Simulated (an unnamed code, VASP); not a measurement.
# Cu8S (Cu(111)-(2x1)-S, hcp site) in two plane-wave programs, part 2 of 2

One calculation is typed for both programs; each brings its own data sets. How far apart do they land? The cell is taken from a series of runs on this material, whose earlier steps may have relaxed, scaled, displaced or heated it; both programs get it as it stands.

VASP 6.6.1 and the unnamed code.

So far: The starting structure; VASP: single point, r2SCAN.

### Step 3. The unnamed code: single point, r2SCAN

Level of this step: the unnamed code beside VASP: Kohn-Sham DFT, plane waves, r2SCAN (unnamed code).

The unnamed code runs on its default PAW (the set named soft_2) files.

The same cell, functional, mesh and smearing now go to the unnamed code, which takes its cutoff from its data sets.

Contents of input.yaml:

```yaml
crystal:
  lattice:
    - [5.1053109602, 0.0, 0.0]
    - [1.27632774, 2.2106644929, 0.0]
    - [0.0, 0.0, 25.1683128049]
  atoms:
    - { symbol: Cu, position: [0.0, 0.0, 0.3377262539] }
    - { symbol: Cu, position: [0.5, 0.0, 0.3377262539] }
    - { symbol: Cu, position: [0.16666667, 0.33333333, 0.420538101] }
    - { symbol: Cu, position: [0.66666667, 0.33333333, 0.420538101] }
    - { symbol: Cu, position: [0.3344479765, 0.6655520235, 0.5011959394] }
    - { symbol: Cu, position: [0.8311680101, 0.6688319899, 0.5016062042] }
    - { symbol: Cu, position: [-0.0071802982, 0.0071802982, 0.5813260594] }
    - { symbol: Cu, position: [0.5065635876, -0.0065635876, 0.58443314] }
    - { symbol: S, position: [0.2946548602, 0.7053451398, 0.6524499008] }
kpoints:
  mp_grid: { grid: [12, 30, 1] }
hamiltonian:
  xc: r2scan
scf:
  occupations: { method: fermi_dirac, width: 0.05 }
  convergence: { dr2_threshold: 1.0e-09 }
  n_extra_bands: 20
efield:
  axis: 3
  dipole_correction: true
  ramp_position: 0.97
  ramp_width: 0.06
output:
  band_densities:
    - { e_range: [-0.3, 0] }
    - { e_range: [-1.0, 0] }
    - { e_range: [-2.0, 0] }
    - { e_range: [0, 0.3] }
    - { e_range: [0, 1.0] }
    - { e_range: [0, 2.0] }
    - { e_range: [-2.0, -1.8] }
    - { e_range: [-1.8, -1.6] }
    - { e_range: [-1.6, -1.4] }
    - { e_range: [-1.4, -1.2] }
    - { e_range: [-1.2, -1.0] }
    - { e_range: [-1.0, -0.8] }
    - { e_range: [-0.8, -0.6] }
    - { e_range: [-0.6, -0.4] }
    - { e_range: [-0.4, -0.2] }
    - { e_range: [-0.2, 0.0] }
    - { e_range: [0.0, 0.2] }
    - { e_range: [0.2, 0.4] }
    - { e_range: [0.4, 0.6] }
    - { e_range: [0.6, 0.8] }
    - { e_range: [0.8, 1.0] }
    - { e_range: [1.0, 1.2] }
    - { e_range: [1.2, 1.4] }
    - { e_range: [1.4, 1.6] }
    - { e_range: [1.6, 1.8] }
    - { e_range: [1.8, 2.0] }
  band_residual_tolerance: 0.0001
  dos: { projected: true, e_range: [-5, 4] }
  write_potential: true
  write_density: true
  volumetric_format: npy
```

The run is started by

```bash
dft run input.yaml --threads 4 --pin off --max-ram 6144MiB --backend cpu --events-out ev --progress --plain --runs-dir out
```

Numbers of over 12 decimals in the logs are rounded to 6 here.

What it wrote:

```text
Warning: crystal.symmetry: narrowed to the stabiliser of the k-point mesh — unitary ops 2 → 1; excluded 1 operation that carries a point of the 12×30×1 mesh (shift [0, 0, 0]) off the mesh (the run samples exactly the mesh kpoints.mp_grid names, as under crystal.symmetry.detect: false, and its converged state has the mesh's symmetry, not the crystal's; ε∞, the Born charges and the force constants of a linear response (`dielectric:` by the response, `phonons.method: dfpt`) are averaged over those of the crystal's operations that the state keeps within a tolerance, where `mesh_tensors`, `unaveraged_element` or `gamma_mean_max_change_ev_ang2` stands beside them; [rest of the remark cut]
scf.n_extra_bands = 20 over 79 filled bands (N_el = 158.0): the run solves 99 bands
Engine: dft, aarch64-unknown-linux-gnu
Pseudopotentials: kind: paw
Pseudopotential: Cu, paw, valence charge 19, recommended cutoff 500 eV (meta_gga), Cu.paw
Pseudopotential: S, paw, valence charge 6, recommended cutoff 500 eV (meta_gga), S.paw
Functional definition: r2SCAN
  parameter k0 = 0.174
  parameter k1 = 0.065
  parameter a1 = 4.9479
  exchange = r2scan_x(k0 = k0, k1 = k1, a1 = a1)
  correlation = r2scan_c
Crystal: 9 atoms, lattice volume = 284.053 Å³
Basis set: ecut = 500 eV, 7255 PW (Γ), exchange–correlation on 160×80×768 points (64 copies of the dense FFT grid, shifted against one another)
Bands: 99, of which v1, the nominal top of the filled ones, is band 79 counted from 1 (78 counted from 0)
Symmetry: 1 space group operations
k-points: 182 of 360 (time reversal used)
Non-local potential: Cu, projectors of the file, l = 0: 3, l = 1: 2, l = 2: 3, l = 3: 1
Non-local potential: S, projectors of the file, l = 0: 2, l = 1: 2, l = 2: 2
PAW form: soft (Blöchl's): semilocal exchange-correlation on the pseudo side does not see the compensation charge
PAW frozen core: Cu, regenerated for the run's functional (the file was generated under x = pbe(κ = 0.804, μ = 0.219515), c = pbe(β = 0.066725))
PAW frozen core: S, regenerated for the run's functional (the file was generated under x = pbe(κ = 0.804, μ = 0.219515), c = pbe(β = 0.066725))
PAW one-centre angular grid: Cu, 590 points (default); XC on 160 Gauss nodes
PAW one-centre angular grid: S, 302 points (default); XC on 160 Gauss nodes
Initial density: superposition of atomic densities (neutral atoms: chi_scale 0, normalization atom), corrected by the library's trained network
Initial wavefunctions: pseudopotential atomic-orbital guess
Functional: x = r2scan, c = r2scan; τ floored in thin density (d = 2e-4 eV/Å³)
SCF iter   1: F=—  HF=-53954.422193 eV  |F-HF|=—  |Δ(HF+E_count)|=         —  Δρ=2.49e-2  dr2=1.02e0  dr2_τ=1.41e-2  ethr=1.77e-3  p=-0.033 e·Å  D=-2.11e-2 V/Å  ΔV_dip=0.53 eV  dr2_dipole=2.38e-3  V_vac-E_F(+/−)=5.57/5.04 eV  ⟨swp⟩=7.8  Hψ=79790  notcnv=0  defer=1475
efield: sawtooth ramp at fractional position 0.9700 (set: `efield.ramp_position`, or a place that a band, a saddle search or an elastic batch's reference lends), width 0.0600; the density the first Hamiltonian is built on has a dipole p = -0.033 e·Å; the dipole correction subtracts the counter field D = -2.11e-2 V/Å, which shifts the + side's vacuum level by +0.53 eV against the − side's; the planar-averaged density in the ramp window peaks in size at 3.7e-5 e/Å³
preconditioner: auto → LDOS  [metal: Δε(μ)=0.006 eV  Ē_g=10.034 eV  σ=0.050 eV  W_gap=0.03  n_scr=58 (ndim 8)  ℏωp=21.4 eV  f_vac=0.586  D(μ)=2.63/eV (n_scr^D=10)  β→1.0]
SCF iter   2: F=—  HF=-53955.832638 eV  |F-HF|=—  |Δ(HF+E_count)|=    1.41e0  Δρ=6.41e-2  dr2=6.79e0  dr2_τ=3.50e-2  ethr=6.45e-4  p=-0.058 e·Å  D=-3.72e-2 V/Å  ΔV_dip=0.94 eV  dr2_dipole=7.48e-2  V_vac-E_F(+/−)=5.48/4.54 eV  ⟨swp⟩=3.0  Hψ=45120  notcnv=0  defer=2288  recentre
SCF iter   3: F=—  HF=-53954.311375 eV  |F-HF|=—  |Δ(HF+E_count)|=    1.52e0  Δρ=8.84e-3  dr2=1.58e-1  dr2_τ=1.24e-3  ethr=6.45e-4  p=-0.042 e·Å  D=-2.67e-2 V/Å  ΔV_dip=0.67 eV  dr2_dipole=4.55e-3  V_vac-E_F(+/−)=5.64/4.97 eV  ⟨swp⟩=3.0  Hψ=44579  notcnv=0  defer=2177
SCF iter   4: F=—  HF=-53954.287603 eV  |F-HF|=—  |Δ(HF+E_count)|=   2.38e-2  Δρ=2.59e-3  dr2=1.40e-2  dr2_τ=1.20e-4  ethr=1.00e-4  p=-0.042 e·Å  D=-2.68e-2 V/Å  ΔV_dip=0.67 eV  dr2_dipole=5.52e-5  V_vac-E_F(+/−)=5.56/4.89 eV  ⟨swp⟩=2.6  Hψ=29782  notcnv=0  defer=2236
SCF iter   5: F=—  HF=-53954.285615 eV  |F-HF|=—  |Δ(HF+E_count)|=   1.99e-3  Δρ=8.10e-4  dr2=2.04e-3  dr2_τ=1.44e-5  ethr=8.84e-6  p=-0.043 e·Å  D=-2.75e-2 V/Å  ΔV_dip=0.69 eV  dr2_dipole=3.97e-8  V_vac-E_F(+/−)=5.55/4.86 eV  ⟨swp⟩=2.0  Hψ=24894  notcnv=0  defer=2236
[...]
SCF converged after 18 iterations
an eigenvalue changed by more than its tolerance at an iteration that met the thresholds in force, so the SCF went on 2 times, its first undamped step at iteration 16: the last check found none over its tolerance
Free energy (F): -53954.285698 eV
Harris-Foulkes:  -53954.285698 eV  (|F-HF|=5.24e-10)
Internal energy: -53954.261084 eV  (E = F + TS)
E sigma→0 (E₀):  -53954.273391 eV
Entropy (-TS):   -0.024615 eV (-2.735 meV/atom)
Fermi energy:    2.848110 eV
Dipole field:    D = -0.028526 V/Å  (p = -0.044780 e·Å, saw-weighted, corrected)
Work function:   Φ+ = 5.5358 eV   Φ− = 4.8178 eV
Levels:          The Fermi level and band energies are counted from a zero that moves with the ramp; work functions are not
--- Per-component energies (eV) ---
  E_band       = -5195.773812
  E_kinetic    = 2502.766108
  E_local      = -401792.076203  (includes V_loc(G=0)·N_el)
  E_nonlocal   = 3200.889513
  E_hartree    = 197927.955720
  E_xc         = -758.192835
  E_vxc        = -1086.652083  (∫ρ·V_xc dr)
  E_paw        = -14042.623883  (= ΣΔE_a)
  E_vpaw       = -3949.280893  (= ΣTr[D̂ρ^β])
  E_aug_tail   = 0.001134  (compensation charges beyond the density's cutoff)
  E_vtau       = 76.293942  (kinetic-family band-sum trace: ∫τ·v_τ [+ j·A + Jᵃ·Aᵃ] dr)
  E_efield     = 0.000639  (sawtooth field / dipole correction)
  E_vefield    = -3.637774  (∫n·V_field dr)
  E_ewald      = 159009.537354
  E_core_change = -2.518631  (= ΣΔE_core)
  E_smearing   = -0.024615  (= −TS)
  E_closure    = -0.000000  (closes the sum)
  Σ components = -53954.285698   (vs F -53954.285698, Δ=0.00e0)
--- Band table (eV; the first three rows and the last of 182) ---
  k-point 0: bands = [... 75 lower, 1.2269, 1.4422, 1.4510, 2.0480, 2.5085, 3.3796, 3.9543, 4.3773, ... 16 higher]
  k-point 1: bands = [... 75 lower, 1.2102, 1.3948, 1.4605, 2.1389, 2.5587, 3.3545, 3.9700, 4.5661, ... 16 higher]
  k-point 2: bands = [... 75 lower, 1.1936, 1.3223, 1.4595, 2.3411, 2.6798, 3.3267, 4.1107, 4.9679, ... 16 higher]
  k-point 181: bands = [... 75 lower, 2.4584, 2.6196, 2.8877, 3.3534, 3.9167, 4.9820, 5.8467, 7.4465, ... 16 higher]
--- Band densities, each state counted as filled ---
  window                                       electrons  max residual (eV)  cut levels
  e_range: [-0.3, 0]                            0.800000             3.0e-6           0
  e_range: [-1, 0]                              3.461111             3.0e-6           0
  e_range: [-2, 0]                             20.172222             3.0e-6           0
  e_range: [0, 0.3]                             0.888889             7.8e-6           0
  e_range: [0, 1]                               2.644444             4.3e-5           0
  e_range: [0, 2]                               5.038889             4.3e-5           0
  e_range: [-2, -1.8]                           5.961111             1.4e-6           0
  e_range: [-1.8, -1.6]                         6.966667             2.4e-6           0
  e_range: [-1.6, -1.4]                         1.944444             2.7e-6           0
  e_range: [-1.4, -1.2]                         1.061111             2.6e-6           0
  e_range: [-1.2, -1]                           0.777778             2.3e-6           0
  e_range: [-1, -0.8]                           0.861111             2.4e-6           0
  e_range: [-0.8, -0.6]                         0.850000             2.8e-6           0
  e_range: [-0.6, -0.4]                         0.677778             2.9e-6           0
  e_range: [-0.4, -0.2]                         0.622222             2.9e-6           0
  e_range: [-0.2, 0]                            0.450000             3.0e-6           0
  e_range: [0, 0.2]                             0.700000             7.0e-6           0
  e_range: [0.2, 0.4]                           0.422222             7.8e-6           0
  e_range: [0.4, 0.6]                           0.600000             9.0e-6           0
  e_range: [0.6, 0.8]                           0.372222             5.5e-6           0
  e_range: [0.8, 1]                             0.550000             4.3e-5           0
  e_range: [1, 1.2]                             0.588889             6.9e-6           0
  e_range: [1.2, 1.4]                           0.472222             3.1e-5           0
  e_range: [1.4, 1.6]                           0.505556             2.8e-5           0
  e_range: [1.6, 1.8]                           0.472222             3.7e-5           0
  e_range: [1.8, 2]                             0.355556             3.3e-5           0
```

Elapsed: 9.2 min, on 4 threads of Arm Neoverse V2, shared host; peak memory 4.4 GiB.

The column dr2 measures how far the density is from self-consistency, as an energy; F and HF (Harris–Foulkes) agree once it is small.

### Step 4. Comparison

Known differences besides the potentials themselves: VASP keeps PBE cores, the unnamed code makes them for the functional; the data sets hold 158 valence electrons in the unnamed code (on its default PAW (the set named soft_2) files) and 94 in VASP; the cutoff is 500 eV in the unnamed code and 580 eV in VASP. Total energies have different zeros and are not compared.

Both answers:

```csv
quantity,unnamed code,VASP,difference
"work function, lower of the two faces (eV)",4.82,4.80,+0.02
"work function, higher of the two faces (eV)",5.54,5.54,0.00
```

Where the cell holds vacuum, a pressure given here is an average over it and none of the material.

### Step 5. Results

```yaml
difference_in_work_function_lower_of_the_two_faces_single_point_r2scan: 0.019 eV
```

The difference in work function, lower of the two faces is 0.019 eV (single point, r2SCAN). The data sets hold unlike numbers of valence electrons (158 in the unnamed code and 94 in VASP), so part of the differences may come from the potentials. How closely two codes agree says nothing of how well the functional describes the real material.

[Lines on the potential files, build, host, timing and source positions are cut from VASP's logs without a mark.]

[Logs are printed without paths, hosts, clocks, repeated set-up lines and the standing remarks that a program may print on its own settings, such as how far it seeks lower states.]

[Hosts, paths, dates, database ids (printed as entryN), source tags and the programs' standing remarks are cut or masked in the printed files.]

[VASP runs that did not converge can be left out without a line of their own.]
